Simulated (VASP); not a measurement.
# Ru3Rh2 (an interface model) in VASP: relaxation of the atoms with PBE

Aim: the relaxation of the atoms of Ru3Rh2 (an interface model) with PBE.

All numbers are computed with VASP 6.6.1; they aren't measurements. Logs are shortened: lines on timing, memory, paths and dates and some standing lists are left out, and cuts for length are marked.

### Step 1. Starting point

The cell holds a interface, 10 atoms: a = 2.719 Å, b = 2.719 Å, c = 32.123 Å, α = 90.00°, β = 90.00°, γ = 120.00°.

The cell was built by a generator and needn't be a form met in nature.

### Step 2. Relaxation of the atoms, PBE

Input file INCAR:

```
PREC = Accurate ; ENCUT = 520
EDIFF = 1E-6 ; ISMEAR = 1
SIGMA = 0.1 ; LREAL = False
LASPH = True ; NELM = 120
ALGO = Fast ; ISIF = 2
LWAVE = False ; LCHARG = False
LDIPOL = True ; IDIPOL = 3
DIPOL = 0.5 0.5 0.497 ; GGA = PE
IBRION = 2 ; NSW = 90
EDIFFG = -0.02
```

Input file KPOINTS:

```
Automatic mesh
0
Gamma
  14 14 1
```

Input file POSCAR:

```
Ru3Rh2
1.0
    2.7193470000      0.0000000000      0.0000000000
   -1.3596735000      2.3550235400      0.0000000000
    0.0000000000      0.0000000000     32.1226475300
Ru Rh
6 4
Selective dynamics
Direct
    0.3333330000      0.6666670000      0.1867841100  F F F
    0.6666670000      0.3333330000      0.2536585100  T T T
    0.3333330000      0.6666670000      0.3205329200  T T T
    0.6666670000      0.3333330000      0.3874073300  T T T
    0.3333330000      0.6666670000      0.4542817400  T T T
    0.6666670000      0.3333330000      0.5211561500  T T T
    0.6666670000      0.3333330000      0.6083220600  T T T
    0.3333340000      0.6666660000      0.6766189500  T T T
    0.0000000000      1.0000000000      0.7449190000  T T T
    0.6666670000      0.3333330000      0.8132158900  T T T
```

Potentials or basis: VASP PAW PBE potentials, release 64 (Ru_pv, Rh_pv).

The run is started by

```
$ cat potpaw_PBE.64/Ru_pv/POTCAR potpaw_PBE.64/Rh_pv/POTCAR > POTCAR
$ mpirun -np 1 vasp_std > vasp.out
```

OUTCAR:

```text
PREC = Accurate
   ENCUT = 520
   EDIFF = 1E-6
   ISMEAR = 1
   LREAL = False
   LASPH = True
   NELM = 120
   ISIF = 2
   GGA = PE
   IBRION = 2
   NSW = 90
   EDIFFG = -0.02

 ion  position               nearest neighbor table
   1  0.333  0.667  0.187-   2 2.66   2 2.66   2 2.66
   2  0.667  0.333  0.254-   1 2.66   1 2.66   3 2.66   3 2.66   1 2.66   3 2.66
   3  0.333  0.667  0.321-   2 2.66   4 2.66   2 2.66   4 2.66   2 2.66   4 2.66
   4  0.667  0.333  0.387-   5 2.66   3 2.66   5 2.66   3 2.66   5 2.66   3 2.66
   5  0.333  0.667  0.454-   4 2.66   6 2.66   4 2.66   6 2.66   4 2.66   6 2.66
   6  0.667  0.333  0.521-   5 2.66   5 2.66   5 2.66   7 2.80
   7  0.667  0.333  0.608-   8 2.70   8 2.70   8 2.70   6 2.80
   8  0.333  0.667  0.677-   7 2.70   7 2.70   7 2.70   9 2.70   9 2.70   9 2.70
   9  0.000  0.000  0.745-  10 2.70  10 2.70  10 2.70   8 2.70   8 2.70   8 2.70
  10  0.667  0.333  0.813-   9 2.70   9 2.70   9 2.70

  LATTYP: Found a hexagonal cell.
 ALAT       =     2.7193470000
 C/A-ratio  =    11.8126327865

  Lattice vectors:

 A1 = (   2.7193470000,   0.0000000000,   0.0000000000)
 A2 = (  -1.3596735000,   2.3550235400,   0.0000000000)
 A3 = (   0.0000000000,   0.0000000000,  32.1226475300)

Analysis of symmetry for initial positions (statically):
=====================================================================
 Subroutine PRICEL returns:
 Original cell was already a primitive cell.

 Routine SETGRP: Setting up the symmetry group for a
 hexagonal supercell.

 Subroutine GETGRP returns: Found  6 space group operations
 (whereof  6 operations were pure point group operations)
 out of a pool of 24 trial point group operations.

The static configuration has the point symmetry C_3v.

Analysis of symmetry for dynamics (positions and initial velocities):
=====================================================================
 Subroutine PRICEL returns:
 Original cell was already a primitive cell.

 Routine SETGRP: Setting up the symmetry group for a
 hexagonal supercell.

 Subroutine GETGRP returns: Found  6 space group operations
 (whereof  6 operations were pure point group operations)
 out of a pool of 24 trial point group operations.

The dynamic configuration has the point symmetry C_3v.

Analysis of constrained symmetry for selective dynamics:
=====================================================================
 Subroutine PRICEL returns:
 Original cell was already a primitive cell.

 Routine SETGRP: Setting up the symmetry group for a
 hexagonal supercell.

 Subroutine GETGRP returns: Found  6 space group operations
 (whereof  6 operations were pure point group operations)
 out of a pool of 24 trial point group operations.

The constrained configuration has the point symmetry C_3v.

 Subroutine INISYM returns: Found  6 space group operations
 (whereof  6 operations are pure point group operations),
 and found     1 'primitive' translations

----------------------------------------------------------------------------------------

                                     Primitive cell

  volume of cell :     205.7175

  direct lattice vectors                    reciprocal lattice vectors
     2.719347000  0.000000000  0.000000000     0.367735342  0.212312103  0.000000000
    -1.359673500  2.355023540  0.000000000     0.000000000  0.424624206  0.000000000
     0.000000000  0.000000000 32.122647530     0.000000000  0.000000000  0.031130684

  length of vectors
     2.719347000  2.719346962 32.122647530     0.424624200  0.424624206  0.031130684

  position of ions in fractional coordinates (direct lattice)
     0.333333000  0.666667000  0.186784110
     0.666667000  0.333333000  0.253658510
     0.333333000  0.666667000  0.320532920
     0.666667000  0.333333000  0.387407330
     0.333333000  0.666667000  0.454281740
     0.666667000  0.333333000  0.521156150
     0.666667000  0.333333000  0.608322060
     0.333334000  0.666666000  0.676618950
     0.000000000  0.000000000  0.744919000
     0.666667000  0.333333000  0.813215890

  ion indices of the primitive-cell ions
   primitive index   ion index
                 1           1
[... 60 lines left out ...]
  0.285714  0.285714  0.000000      6.000000
  0.357143  0.285714  0.000000      6.000000
   k-points           NKPTS =     24   k-points in BZ     NKDIM =     24   number of bands    NBANDS=     86
   number of dos      NEDOS =    301   number of ions     NIONS =     10
   total plane-waves  NPLWV =  96000
   dimension x,y,z NGX =    20 NGY =   20 NGZ =  240
   dimension x,y,z NGXF=    40 NGYF=   40 NGZF=  480
   ions per type =               6   4
   NGX,Y,Z   is equivalent  to a cutoff of  12.23, 12.23, 12.42 a.u.
   NGXF,Y,Z  is equivalent  to a cutoff of  24.45, 24.45, 24.84 a.u.
 SYSTEM =  unknown system
   PREC   = accura    normal or accurate (medium, high low for compatibility)
   ISTART =      0    job   : 0-new  1-cont  2-samecut
   ICHARG =      2    charge: 1-file 2-atom 10-const
   ISPIN  =      1    spin polarized calculation?
   LNONCOLLINEAR =      F non collinear calculations
   LSORBIT =      F    spin-orbit coupling
   LASPH  =      T    aspherical Exc in radial PAW
   ENCUT  =  520.0 eV  38.22 Ry    6.18 a.u.   5.06  5.06 59.73*2*pi/ulx,y,z
   NELM   =    120;   NELMIN=  2; NELMDL= -5     # of ELM steps
   EDIFF  = 0.1E-05   stopping-criterion for ELM
   LREAL  =      F    real-space projection
   EDIFFG = -.2E-01   stopping-criterion for IOM
   NSW    =     90    number of steps for IOM
   IBRION =      2    ionic relax: 0-MD 1-quasi-New 2-CG
   NFREE  =      1    steps in history (QN), initial steepest desc. (CG)
   ISIF   =      2    stress and relaxation
   ISYM   =      2    0-nonsym 1-usesym 2-fastsym
   POTIM  = 0.5000    time-step for ionic-motion
   TEBEG  =    0.0;   TEEND  =   0.0 temperature during run
   PSTRESS=    0.0 pullay stress
   NELECT =     144.0000    total number of electrons
   NUPDOWN=      -1.0000    fix difference up-down
   EMIN   =  10.00;   EMAX   =-10.00  energy-range for DOS
   EFERMI =   0.00;   METHOD = LEGACY
   ISMEAR =     1;   SIGMA  =   0.10  broadening in eV -4-tet -1-fermi 0-gaus
   EFERMI_NEDOS =   21; number of points for ismear=-14 and -15
   IALGO  =     68    algorithm
   IMIX   =      4    mixing-type and parameters
     AMIX     =   0.40;   BMIX     =  1.00
     AMIX_MAG =   1.60;   BMIX_MAG =  1.00
  volume/ion in A,a.u.               =      20.57       138.83
  Fermi-wavevector in a.u.,A,eV,Ry     =   1.453579  2.746866 28.747633  2.112891
  Thomas-Fermi vector in A             =   2.570829
   LORBIT       =      0    0 simple, 1 ext, 2 COOP (PROOUT), +10 PAW based schemes
   GGA     = PE    functional components
   LHFCALC =     F    Hartree Fock is set to
   AEXX    =    0.0000 exact exchange contribution
   IVDW    =     0    specifies the selected vdW correction
   LEPSILON=     F    determine dielectric tensor
   LRPA    =     F    only Hartree local field effects (RPA)
 conjugate gradient relaxation of ions
 non-spin polarized calculation
 RMM-DIIS sequential band-by-band and
 Methfessel and Paxton  Order N= 1 SIGMA  =   0.10
  energy-cutoff  :      520.00
  volume of cell :      205.72
 maximum number of plane-waves:      5585
   NGX = 11   NGY = 11   NGZ =119

--------------------------------------- Ionic step        1  -------------------------------------------

 number of electron     144.0000025 magnetization

 Free energy of the ion-electron system (eV)
  ---------------------------------------------------
  ext. energy  EPLUGINS =         0.00000000
  ---------------------------------------------------
  free energy    TOTEN  =       -81.77524775 eV

  energy without entropy =      -81.77510746  energy(sigma->0) =      -81.77520099

------------------------ aborting loop because EDIFF is reached ----------------------------------------

  FORCE on cell =-STRESS in cart. coord.  units (eV):
  Direction    XX          YY          ZZ          XY          YZ          ZX
  --------------------------------------------------------------------------------------
  -------------------------------------------------------------------------------------
  Total       -5.2193308     -5.2193306     -7.7536421     -0.0000000      0.0000000      0.0000000
  in kB      -40.6494047    -40.6494032    -60.3872312     -0.0000000      0.0000000      0.0000000
  external PRESSURE =     -47.2286797 kB  Pullay stress =       0.0000000 kB
[... 113 lines left out ...]
  FREE ENERGIE OF THE ION-ELECTRON SYSTEM (eV)
  ---------------------------------------------------
  free  energy   TOTEN  =       -81.9039733473 eV

  energy  without entropy=      -81.9054427851  energy(sigma->0) =      -81.90446316

 vacuum level on the upper side and lower side of the slab       (xc-potential included)         0.052        -0.230

 dipolmoment           0.000000      0.000000     -0.003046 electrons x Angstroem

[... ionic steps 4 to 21 ...]

--------------------------------------- Ionic step       22  -------------------------------------------

 number of electron     144.0000023 magnetization

------------------------ aborting loop because EDIFF is reached ----------------------------------------
[... 83 lines left out ...]
--------------------------------------- Ionic step       24  -------------------------------------------

 number of electron     144.0000022 magnetization

 dipolmoment           0.000000      0.000000      0.004411 electrons x Angstroem

 Free energy of the ion-electron system (eV)
  ---------------------------------------------------
  ext. energy  EPLUGINS =         0.00000000
  ---------------------------------------------------
  free energy    TOTEN  =       -82.07737250 eV

  energy without entropy =      -82.07903286  energy(sigma->0) =      -82.07792596

 E-fermi :   6.5631     XC(G=0): -10.0642

 val. band max:        6.5626112385   @ k =   0.3571   0.2143   0.0000
 cond. band min:       6.5691025948   @ k =   0.3571   0.1429   0.0000
 fundamental gap:      0.0064913563
 Fermi energy:         6.5631216802

 k-point     1 :       0.0000    0.0000    0.0000
  band No.  band energies     occupation
      1     -40.3711      2.00000
      2     -40.0757      2.00000
      3     -39.8613      2.00000
      4     -39.8613      2.00000
      5     -39.7703      2.00000
      6     -39.7561      2.00000
[... 2077 lines left out ...]
     83      13.1532      0.00000
     84      13.3173      0.00000
 [bands above 84 left out]

------------------------ aborting loop because EDIFF is reached ----------------------------------------

 vacuum level on the upper side and lower side of the slab       (xc-potential included)        -0.103        -0.287

  FORCE on cell =-STRESS in cart. coord.  units (eV):
  Direction    XX          YY          ZZ          XY          YZ          ZX
  --------------------------------------------------------------------------------------
  -------------------------------------------------------------------------------------
  Total       -3.3130075     -3.3130074     -0.4919052      0.0000000      0.0000000     -0.0000000
  in kB      -25.8024999    -25.8024990     -3.8310758      0.0000000      0.0000000     -0.0000000
  external PRESSURE =     -18.4786916 kB  Pullay stress =       0.0000000 kB
[... 25 lines left out ...]
  FREE ENERGIE OF THE ION-ELECTRON SYSTEM (eV)
  ---------------------------------------------------
  free  energy   TOTEN  =       -82.0773725027 eV

  energy  without entropy=      -82.0790328623  energy(sigma->0) =      -82.07792596

 reached required accuracy - stopping structural energy minimisation

 vacuum level on the upper side and lower side of the slab        11.539        11.358
```

Run time: 3 h. Hardware: 1 thread of Intel Xeon Platinum 8488C (Sapphire Rapids), shared host; peak memory 0.57 GiB.

Results:

* Free energy: -82.0774 eV
* Energy gained by relaxing: 30.2 meV/atom
* Ionic steps: 24
* Band gap on the k mesh: none (metal or under the smearing width)

Step by step:
| step | energy change (eV) | largest force (eV/Å) | pressure (GPa) |
| --- | --- | --- | --- |
| 1 | 0.0000 | 0.8877 | -4.72 |
| 2 | -0.0894 | 0.6470 | -4.92 |
| 3 | -0.1287 | 0.5645 | -4.88 |
| 4 | -0.1666 | 0.3114 | -5.24 |
| 5 | -0.1724 | 0.2658 | -5.37 |
| 6 | -0.1872 | 0.3253 | -5.36 |
| 7 | -0.2015 | 0.6432 | -5.32 |
| 8 | -0.2131 | 0.6446 | -5.10 |
| 9 | -0.2235 | 0.6469 | -4.63 |
| 10 | -0.2355 | 0.6491 | -4.36 |
| 11 | -0.2394 | 0.6513 | -4.06 |
| 12 | -0.2495 | 0.6072 | -3.83 |
| 13 | -0.2525 | 0.5670 | -3.61 |
| 14 | -0.2617 | 0.4658 | -3.45 |
| 15 | -0.2664 | 0.3178 | -3.17 |
| 16 | -0.2739 | 0.2884 | -3.11 |
| 17 | -0.2871 | 0.2171 | -2.62 |
| 18 | -0.2870 | 0.4414 | -1.68 |
| 19 | -0.2916 | 0.2800 | -2.13 |
| 20 | -0.3013 | 0.0910 | -1.83 |
| 21 | -0.3013 | 0.0702 | -1.84 |
| 22 | -0.3020 | 0.0326 | -1.86 |
| 23 | -0.3020 | 0.0379 | -1.86 |
| 24 | -0.3021 | 0.0165 | -1.85 |

Final structure:
```
CELL_PARAMETERS angstrom
2.71935 0.00000 0.00000
-1.35967 2.35502 0.00000
0.00000 0.00000 32.12265
ATOMIC_POSITIONS crystal
Ru 0.33333 0.66667 0.18678
Ru 0.66667 0.33333 0.25090
Ru 0.33333 0.66667 0.31767
Ru 0.66667 0.33333 0.38578
Ru 0.33333 0.66667 0.45210
Ru 0.66667 0.33333 0.51734
Rh 0.66667 0.33333 0.59454
Rh 0.33333 0.66667 0.66341
Rh 0.00000 0.00000 0.73179
Rh 0.66667 0.33333 0.79883
```
